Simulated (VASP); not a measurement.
```
Ca
1.0
    0.00000     2.76263     2.76263
    2.76263     0.00000     2.76263
    2.76263     2.76263     0.00000
Ca
1
Direct
  0.00000   0.00000   0.00000
```

Computed with PBE GGA, VASP's PBE PAW potentials (set 64) (plane waves; VASP 6.6.1). Settings: 400 eV cut-off, 13×13×13 Γ-centred mesh, tetrahedra with Blöchl corrections, potentials Ca_sv.

The job: Ca (fcc), 1 atom, PBE, static run, 400 eV, 13×13×13 Γ-centred mesh. Roughly how much core time does it take on a busy server core?

About 30 core-seconds (one run on a shared machine, a rough figure). It had 84 irreducible k-points, 9 bands, up to 781 plane waves and 13 electronic steps.

The compound is Ca in the fcc structure. It was relaxed first.
